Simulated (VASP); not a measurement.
# Si (P6/mmm) in VASP: notebook

Runs on Si. Level: PBE. Tasks: single point.

Program: VASP 6.6.1. These are calculated values, not measurements. Logs are shortened: lines on timing, memory, paths and dates and some standing lists are left out, and cuts for length are marked.

### Step 1. The cell of the first run

It takes space group P6/mmm (No. 191, hexagonal). The conventional cell has a = 4.121 Å, b = 4.121 Å, c = 2.655 Å, α = 90.00°, β = 90.00°, γ = 120.00°. Si (site symmetry -6m2) has 5 Si at 2.38 to 2.65 Å within 3.1 Å.

### Step 2. Single point, PBE

Contents of INCAR:

```
PREC = Accurate ; ENCUT = 520
EDIFF = 1E-6 ; ISMEAR = 0
SIGMA = 0.013000000000000001 ; LREAL = F
LASPH = T ; NELM = 60
ALGO = Normal ; ISIF = 2
LWAVE = F ; LCHARG = F
GGA = PE ; NBANDS = 11
```

Contents of KPOINTS:

```
regular mesh
0
Gamma
  8 8 10
```

Contents of POSCAR:

```
Si
1.0
    4.1209500000      0.0000000000      0.0000000000
   -2.0604700000      3.5688500000      0.0000000000
    0.0000000000      0.0000000000      2.6547900000
Si
2
Direct
    0.3333300000      0.6666700000      0.5000000000
    0.6666700000      0.3333300000      0.5000000000
```

Potentials or basis: VASP PAW PBE potentials, release 64 (Si).

The run is started by

```
$ cat potpaw_PBE.64/Si/POTCAR > POTCAR
$ mpirun -np 1 vasp_std > vasp.out
```

OUTCAR:

```text
PREC = Accurate
   ENCUT = 520
   EDIFF = 1E-6
   ISMEAR = 0
   LREAL = F
   LASPH = T
   NELM = 60
   ISIF = 2
   GGA = PE

 ion  position               nearest neighbor table
   1  0.333  0.667  0.500-   2 2.38   2 2.38   2 2.38
   2  0.667  0.333  0.500-   1 2.38   1 2.38   1 2.38

  LATTYP: Found a hexagonal cell.
 ALAT       =     4.1209500000
 C/A-ratio  =     0.6442179595

  Lattice vectors:

 A1 = (   4.1209500000,   0.0000000000,   0.0000000000)
 A2 = (  -2.0604700000,   3.5688500000,   0.0000000000)
 A3 = (   0.0000000000,   0.0000000000,   2.6547900000)

Analysis of symmetry for initial positions (statically):
=====================================================================
 Subroutine PRICEL returns:
 Original cell was already a primitive cell.

 Routine SETGRP: Setting up the symmetry group for a
 hexagonal supercell.

 Subroutine GETGRP returns: Found  8 space group operations
 (whereof  8 operations were pure point group operations)
 out of a pool of 24 trial point group operations.

The static configuration has the point symmetry D_2h.

Analysis of symmetry for dynamics (positions and initial velocities):
=====================================================================
 Subroutine PRICEL returns:
 Original cell was already a primitive cell.

 Routine SETGRP: Setting up the symmetry group for a
 hexagonal supercell.

 Subroutine GETGRP returns: Found  8 space group operations
 (whereof  8 operations were pure point group operations)
 out of a pool of 24 trial point group operations.

The dynamic configuration has the point symmetry D_2h.

 Subroutine INISYM returns: Found  8 space group operations
 (whereof  8 operations are pure point group operations),
 and found     1 'primitive' translations

----------------------------------------------------------------------------------------

                                     Primitive cell

  volume of cell :      39.0441

  direct lattice vectors                    reciprocal lattice vectors
     4.120950000  0.000000000  0.000000000     0.242662493  0.140100813  0.000000000
    -2.060470000  3.568850000  0.000000000     0.000000000  0.280202306  0.000000000
     0.000000000  0.000000000  2.654790000     0.000000000  0.000000000  0.376677628

  length of vectors
     4.120950000  4.120949762  2.654790000     0.280202290  0.280202306  0.376677628

  position of ions in fractional coordinates (direct lattice)
     0.333330000  0.666670000  0.500000000
     0.666670000  0.333330000  0.500000000

  ion indices of the primitive-cell ions
   primitive index   ion index
                 1           1
                 2           2

----------------------------------------------------------------------------------------

 KPOINTS: regular mesh

Automatic generation of k-mesh.
 Grid dimensions read from file:
 generate k-points for:    8    8   10

 Generating k-lattice:

  Cartesian coordinates                     Fractional coordinates (reciprocal lattice)
     0.030332812  0.017512602  0.000000000     0.125000000  0.000000000  0.000000000
     0.000000000  0.035025288  0.000000000     0.000000000  0.125000000  0.000000000
     0.000000000  0.000000000  0.037667763     0.000000000  0.000000000  0.100000000

  Length of vectors
     0.035025286  0.035025288  0.037667763

  Shift w.r.t. Gamma in fractional coordinates (k-lattice)
     0.000000000  0.000000000  0.000000000

 Subroutine IBZKPT returns following result:
 ===========================================

 Found    126 irreducible k-points:

 Following reciprocal coordinates:
            Coordinates               Weight
  0.000000  0.000000  0.000000      1.000000
  0.125000  0.000000  0.000000      4.000000
 -0.125000  0.125000  0.000000      2.000000
  0.250000  0.000000  0.000000      4.000000
 -0.250000  0.250000  0.000000      2.000000
  0.375000  0.000000  0.000000      4.000000
[... 16 lines left out ...]
  0.125000  0.000000  0.100000      8.000000
 -0.125000  0.125000  0.100000      4.000000
 [... further k-points ...]
   k-points           NKPTS =    126   k-points in BZ     NKDIM =    126   number of bands    NBANDS=     11
   number of dos      NEDOS =    301   number of ions     NIONS =      2
   total plane-waves  NPLWV =  20480
   dimension x,y,z NGX =    32 NGY =   32 NGZ =   20
   dimension x,y,z NGXF=    64 NGYF=   64 NGZF=   40
   ions per type =               2
   NGX,Y,Z   is equivalent  to a cutoff of  12.91, 12.91, 12.52 a.u.
   NGXF,Y,Z  is equivalent  to a cutoff of  25.82, 25.82, 25.05 a.u.
 SYSTEM =  unknown system
   PREC   = accura    normal or accurate (medium, high low for compatibility)
   ISTART =      0    job   : 0-new  1-cont  2-samecut
   ICHARG =      2    charge: 1-file 2-atom 10-const
   ISPIN  =      1    spin polarized calculation?
   LNONCOLLINEAR =      F non collinear calculations
   LSORBIT =      F    spin-orbit coupling
   LASPH  =      T    aspherical Exc in radial PAW
   ENCUT  =  520.0 eV  38.22 Ry    6.18 a.u.   7.66  7.66  4.94*2*pi/ulx,y,z
   NELM   =     60;   NELMIN=  2; NELMDL= -5     # of ELM steps
   EDIFF  = 0.1E-05   stopping-criterion for ELM
   LREAL  =      F    real-space projection
   EDIFFG = 0.1E-04   stopping-criterion for IOM
   NSW    =      0    number of steps for IOM
   IBRION =     -1    ionic relax: 0-MD 1-quasi-New 2-CG
   NFREE  =      0    steps in history (QN), initial steepest desc. (CG)
   ISIF   =      2    stress and relaxation
   ISYM   =      2    0-nonsym 1-usesym 2-fastsym
   POTIM  = 0.5000    time-step for ionic-motion
   TEBEG  =    0.0;   TEEND  =   0.0 temperature during run
   PSTRESS=    0.0 pullay stress
   NELECT =       8.0000    total number of electrons
   NUPDOWN=      -1.0000    fix difference up-down
   EMIN   =  10.00;   EMAX   =-10.00  energy-range for DOS
   EFERMI =   0.00;   METHOD = LEGACY
   ISMEAR =     0;   SIGMA  =   0.01  broadening in eV -4-tet -1-fermi 0-gaus
   EFERMI_NEDOS =   21; number of points for ismear=-14 and -15
   IALGO  =     38    algorithm
   IMIX   =      4    mixing-type and parameters
     AMIX     =   0.40;   BMIX     =  1.00
     AMIX_MAG =   1.60;   BMIX_MAG =  1.00
  volume/ion in A,a.u.               =      19.52       131.74
  Fermi-wavevector in a.u.,A,eV,Ry     =   0.965131  1.823833 12.673523  0.931478
  Thomas-Fermi vector in A             =   2.094821
   LORBIT       =      0    0 simple, 1 ext, 2 COOP (PROOUT), +10 PAW based schemes
   GGA     = PE    functional components
   LHFCALC =     F    Hartree Fock is set to
   AEXX    =    0.0000 exact exchange contribution
   IVDW    =     0    specifies the selected vdW correction
   LEPSILON=     F    determine dielectric tensor
   LRPA    =     F    only Hartree local field effects (RPA)
 non-spin polarized calculation
 Gauss-broadening in eV      SIGMA  =   0.01
  energy-cutoff  :      520.00
  volume of cell :       39.04
 maximum number of plane-waves:      1102
   NGX = 15   NGY = 15   NGZ =  9

 number of electron       8.0000000 magnetization

 Free energy of the ion-electron system (eV)
  ---------------------------------------------------
  ext. energy  EPLUGINS =         0.00000000
  ---------------------------------------------------
  free energy    TOTEN  =       -10.08259358 eV

  energy without entropy =      -10.08251644  energy(sigma->0) =      -10.08255501

 E-fermi :   6.1310     XC(G=0):  -9.5919

 val. band max:        6.1089106302   @ k =  -0.1250   0.5000   0.1000
 cond. band min:       6.1426616348   @ k =  -0.3750   0.2500   0.0000
 fundamental gap:      0.0337510046
 Fermi energy:         6.1310048381

 k-point     1 :       0.0000    0.0000    0.0000
  band No.  band energies     occupation
      1      -6.1379      2.00000
      2       3.3067      2.00000
      3       3.3070      2.00000
      4       3.4298      2.00000
      5       7.4333      0.00000
      6       7.4336      0.00000
      7      11.7490      0.00000
      8      12.5464      0.00000
      9      14.9612      0.00000
     10      19.1630      0.00000
     11      21.9186      0.00000

 k-point     2 :       0.1250    0.0000    0.0000
  band No.  band energies     occupation
      1      -5.9832      2.00000
      2       1.4815      2.00000
      3       3.0608      2.00000
      4       4.9974      2.00000
      5       7.4172      0.00000
      6       8.0057      0.00000
      7      12.5419      0.00000
      8      12.6726      0.00000
      9      15.1109      0.00000
     10      18.4842      0.00000
     11      21.7253      0.00000

 k-point     3 :      -0.1250    0.1250    0.0000
  band No.  band energies     occupation
      1      -5.9832      2.00000
      2       1.4816      2.00000
      3       3.0606      2.00000
      4       4.9974      2.00000
      5       7.4170      0.00000
      6       8.0059      0.00000
      7      12.5419      0.00000
      8      12.6726      0.00000
      9      15.1109      0.00000
     10      18.4843      0.00000
     11      21.7251      0.00000

 k-point     4 :       0.2500    0.0000    0.0000
  band No.  band energies     occupation
      1      -5.5297      2.00000
      2      -0.2969      2.00000
      3       2.6038      2.00000
      4       5.3244      2.00000
      5       8.5765      0.00000
      6       9.4373      0.00000
      7      13.0402      0.00000
      8      14.0291      0.00000
      9      15.7436      0.00000
     10      17.2704      0.00000
     11      19.5463      0.00000

 k-point     5 :      -0.2500    0.2500    0.0000
  band No.  band energies     occupation
      1      -5.5297      2.00000
      2      -0.2967      2.00000
      3       2.6037      2.00000
      4       5.3243      2.00000
      5       8.5766      0.00000
      6       9.4375      0.00000
      7      13.0402      0.00000
      8      14.0291      0.00000
      9      15.7436      0.00000
     10      17.2705      0.00000
     11      19.5465      0.00000
[... 211 lines left out ...]
 k-point    21 :       0.3750    0.3750    0.0000
  band No.  band energies     occupation
      1      -3.7955      2.00000
      2      -3.0051      2.00000
      3       0.8031      2.00000
      4       7.8837      0.00000
      5       9.9984      0.00000
      6      10.7776      0.00000
      7      14.4146      0.00000
      8      15.0866      0.00000
      9      15.6945      0.00000
     10      16.1290      0.00000
     11      17.3699      0.00000

 k-point    22 :       0.0000    0.0000    0.1000
  band No.  band energies     occupation
      1      -5.9398      2.00000
      2       3.4735      2.00000
      3       3.4738      2.00000
      4       3.6268      2.00000
      5       7.6125      0.00000
      6       7.6128      0.00000
      7       9.6925      0.00000
      8      12.5247      0.00000
      9      17.4768      0.00000
     10      17.7349      0.00000
     11      19.8628      0.00000

 k-point    23 :       0.1250    0.0000    0.1000
  band No.  band energies     occupation
      1      -5.7852      2.00000
      2       1.6690      2.00000
      3       3.2291      2.00000
      4       5.1712      2.00000
      5       7.5840      0.00000
      6       8.1829      0.00000
      7       9.9066      0.00000
      8      13.3233      0.00000
      9      16.8763      0.00000
     10      17.5033      0.00000
     11      19.6223      0.00000

 k-point    24 :      -0.1250    0.1250    0.1000
  band No.  band energies     occupation
      1      -5.7852      2.00000
      2       1.6691      2.00000
      3       3.2288      2.00000
      4       5.1712      2.00000
      5       7.5838      0.00000
      6       8.1832      0.00000
      7       9.9066      0.00000
      8      13.3232      0.00000
      9      16.8764      0.00000
     10      17.5033      0.00000
     11      19.6221      0.00000

 [... further k-points ...]

------------------------ aborting loop because EDIFF is reached ----------------------------------------

  FORCE on cell =-STRESS in cart. coord.  units (eV):
  Direction    XX          YY          ZZ          XY          YZ          ZX
  --------------------------------------------------------------------------------------
  -------------------------------------------------------------------------------------
  Total        0.0513067      0.0519957     -0.1222593      0.0005967      0.0000000      0.0000000
  in kB        2.1053734      2.1336461     -5.0169156      0.0244853      0.0000000      0.0000000
  external PRESSURE =      -0.2592987 kB  Pullay stress =       0.0000000 kB

 VOLUME and BASIS-vectors are now :
 -----------------------------------------------------------------------------
  energy-cutoff  :      520.00
  volume of cell :       39.04
      direct lattice vectors                 reciprocal lattice vectors
     4.120950000  0.000000000  0.000000000     0.242662493  0.140100813  0.000000000
    -2.060470000  3.568850000  0.000000000     0.000000000  0.280202306  0.000000000
     0.000000000  0.000000000  2.654790000     0.000000000  0.000000000  0.376677628

 POSITION                                       TOTAL-FORCE (eV/Angst)
 -----------------------------------------------------------------------------------
     -0.00002      2.37925      1.32740         0.000404     -0.000233      0.000000
      2.06050      1.18960      1.32740        -0.000404      0.000233      0.000000
 -----------------------------------------------------------------------------------
    total drift:                                0.000000     -0.000000     -0.000000

  FREE ENERGIE OF THE ION-ELECTRON SYSTEM (eV)
  ---------------------------------------------------
  free  energy   TOTEN  =       -10.0825935825 eV

  energy  without entropy=      -10.0825164370  energy(sigma->0) =      -10.08255501
```

Wall time 21 s (1 thread of Intel Xeon 6975P-C, shared host); peak memory 0.17 GiB.

Results:

```yaml
Free_energy: -10.0826 eV
Pressure: 0.0 GPa
Band_gap_on_the_k_mesh: zero (band 4 reaches 8.09 eV, above the bottom of band 5 at 3.90 eV)
```

### Step 3. Single point, PBE

Contents of INCAR:

```
ALGO = Normal
EDIFF = 1E-7
ENCUT = 520
GGA = PE
ISIF = 2
ISMEAR = 0
LASPH = True
LCHARG = False
LREAL = False
LWAVE = False
NBANDS = 11
NELM = 80
PREC = Accurate
SIGMA = 0.018000000000000002
```

Contents of KPOINTS:

```
k-points
0
Gamma
  8 8 10
```

POSCAR is that of step 2.

Potentials or basis: VASP PAW PBE potentials, release 64 (Si).

The run is started by

```
$ cat potpaw_PBE.64/Si/POTCAR > POTCAR
$ mpirun -np 1 vasp_std > vasp.out
```

Wall time 22 s (1 thread of Intel Xeon 6975P-C, shared host); peak memory 0.17 GiB.

Results (log left out):

```yaml
Free_energy: -10.0826 eV
Pressure: 0.0 GPa
Band_gap_on_the_k_mesh: zero (band 4 reaches 8.09 eV, above the bottom of band 5 at 3.90 eV)
```

Stress tensor (GPa, compression positive):
```
 0.21  0.00  0.00
 0.00  0.21  0.00
 0.00  0.00 -0.51
```

Levels at points of the mesh, in eV from the Fermi level:
```
           k point  band 2  band 3  band 4  band 5  band 6  band 7
(0.00, 0.00, 0.00)   -2.82   -2.82   -2.70    1.30    1.30    5.62
(0.50, 0.00, 0.00)   -8.75   -4.00   -1.25    6.21    7.09    7.18
(0.50, 0.50, 0.00)   -8.75   -4.00   -1.25    6.21    7.09    7.18
(0.00, 0.00, 0.50)   -5.84   -0.13   -0.13    1.26    3.20    4.34
(0.50, 0.00, 0.50)   -4.95   -4.20   -2.55   -1.16    2.94    3.95
(0.50, 0.50, 0.50)   -4.95   -4.20   -2.55   -1.16    2.94    3.95
```

### Step 4. Single point, PBE

Contents of INCAR:

```
PREC = Accurate
ENCUT = 520
EDIFF = 1E-6
ISMEAR = 0
SIGMA = 0.019000000000000003
LREAL = False
LASPH = True
NELM = 100
ALGO = Normal
ISIF = 2
LWAVE = False
LCHARG = True
GGA = PE
LELF = True
LVHAR = True
NBANDS = 11
```

Contents of KPOINTS:

```
regular mesh
0
Gamma
  8 8 10
```

POSCAR is that of step 3.

Potentials or basis: VASP PAW PBE potentials, release 64 (Si).

The run is started by

```
$ cat potpaw_PBE.64/Si/POTCAR > POTCAR
$ mpirun -np 1 vasp_std > vasp.out
```

OUTCAR:

```text
PREC = Accurate
   ENCUT = 520
   EDIFF = 1E-6
   ISMEAR = 0
   LREAL = False
   LASPH = True
   NELM = 100
   ISIF = 2
   GGA = PE

 ion  position               nearest neighbor table
   1  0.333  0.667  0.500-   2 2.38   2 2.38   2 2.38
   2  0.667  0.333  0.500-   1 2.38   1 2.38   1 2.38

  LATTYP: Found a hexagonal cell.
 ALAT       =     4.1209500000
 C/A-ratio  =     0.6442179595

  Lattice vectors:

 A1 = (   4.1209500000,   0.0000000000,   0.0000000000)
[... 520 lines left out ...]
 [... further k-points ...]

------------------------ aborting loop because EDIFF is reached ----------------------------------------

  FORCE on cell =-STRESS in cart. coord.  units (eV):
  Direction    XX          YY          ZZ          XY          YZ          ZX
  --------------------------------------------------------------------------------------
  -------------------------------------------------------------------------------------
  Total        0.0528776      0.0537057     -0.1241077      0.0007172      0.0000000      0.0000000
  in kB        2.1698325      2.2038153     -5.0927643      0.0294303      0.0000000      0.0000000
  external PRESSURE =      -0.2397055 kB  Pullay stress =       0.0000000 kB

 VOLUME and BASIS-vectors are now :
 -----------------------------------------------------------------------------
  energy-cutoff  :      520.00
  volume of cell :       39.04
      direct lattice vectors                 reciprocal lattice vectors
     4.120950000  0.000000000  0.000000000     0.242662493  0.140100813  0.000000000
    -2.060470000  3.568850000  0.000000000     0.000000000  0.280202306  0.000000000
     0.000000000  0.000000000  2.654790000     0.000000000  0.000000000  0.376677628

 POSITION                                       TOTAL-FORCE (eV/Angst)
 -----------------------------------------------------------------------------------
     -0.00002      2.37925      1.32740         0.000360     -0.000208      0.000000
      2.06050      1.18960      1.32740        -0.000360      0.000208      0.000000
 -----------------------------------------------------------------------------------
    total drift:                                0.000000     -0.000000     -0.000000

  FREE ENERGIE OF THE ION-ELECTRON SYSTEM (eV)
  ---------------------------------------------------
  free  energy   TOTEN  =       -10.0826525777 eV

  energy  without entropy=      -10.0823909103  energy(sigma->0) =      -10.08252174
```

Wall time 22 s (1 thread of Intel Xeon 6975P-C, shared host); peak memory 0.17 GiB.

Results:

| Item | Value |
| --- | --- |
| Free energy | -10.0827 eV |
| Pressure | 0.0 GPa |
| Band gap on the k mesh | zero (band 4 reaches 8.09 eV, above the bottom of band 5 at 3.90 eV) |

Levels at points of the mesh, in eV from the Fermi level:
| k point | band 1 | band 2 | band 3 | band 4 | band 5 | band 6 | band 7 | band 8 |
| --- | --- | --- | --- | --- | --- | --- | --- | --- |
| (0.00, 0.00, 0.00) | -12.27 | -2.82 | -2.82 | -2.70 | 1.30 | 1.30 | 5.62 | 6.42 |
| (0.50, 0.00, 0.00) | -10.44 | -8.75 | -4.00 | -1.25 | 6.21 | 7.09 | 7.18 | 7.85 |
| (0.50, 0.50, 0.00) | -10.44 | -8.75 | -4.00 | -1.25 | 6.21 | 7.09 | 7.18 | 7.85 |
| (0.00, 0.00, 0.50) | -8.37 | -5.84 | -0.13 | -0.13 | 1.26 | 3.20 | 4.34 | 4.34 |
| (0.50, 0.00, 0.50) | -6.53 | -4.95 | -4.20 | -2.55 | -1.16 | 2.94 | 3.95 | 5.11 |
| (0.50, 0.50, 0.50) | -6.53 | -4.95 | -4.20 | -2.55 | -1.16 | 2.94 | 3.95 | 5.11 |

### Step 5. Summary

| smearing | gap on the mesh (eV) | pressure (GPa) |
| --- | --- | --- |
| gaussian 0.013 eV | none | 0.0 |
| gaussian 0.018 eV | none | 0.0 |
| gaussian 0.019 eV | none | 0.0 |

Alike in all rows: task single point; level PBE; potentials or basis VASP PAW PBE potentials, release 64 (Si); no spin polarisation; cell as given; k mesh 8 × 8 × 10; cutoff (eV) 520.

Every run on the cell as given and a fine mesh finds a metal.

Total energies depend on the potentials used, so only differences within one code and one set of settings carry meaning.
